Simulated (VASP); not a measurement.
Here is the system:

```yaml
crystal:
  lattice:
    - [4.04697, 0.00000, 0.00000]
    - [-2.02348, 3.50478, 0.00000]
    - [0.00000, 0.00000, 5.47844]
  atoms:
    - { symbol: Te, position: [0.67146, 0.31905, 0.75689] }
    - { symbol: Te, position: [0.33348, 0.67331, 0.24908] }
    - { symbol: Pt, position: [0.99506, 0.00764, 0.99403] }
```

Computed with PBE GGA, VASP's PBE PAW potentials (set 64) (plane waves; VASP 6.6.1). Run with 300 eV cut-off, 6×6×4 Γ-centred mesh, Fermi-Dirac smearing of 0.050 eV, potentials Te Pt.

At this cut-off the stress carries a Pulay error, which pulls relaxed volumes low.

Question: What does the run give for the energy per atom (σ→0), pressure?

Answer: 
```yaml
energy per atom (σ→0): -4.500 eV/atom
pressure: 26.3 kbar
```

The absolute energy has meaning only against runs of the same code, potentials and settings.

The structure comes from a computed database's Te2Pt entry; how it stands against other phases isn't given here. The cell was not relaxed at this level, atoms are displaced from their ideal sites.
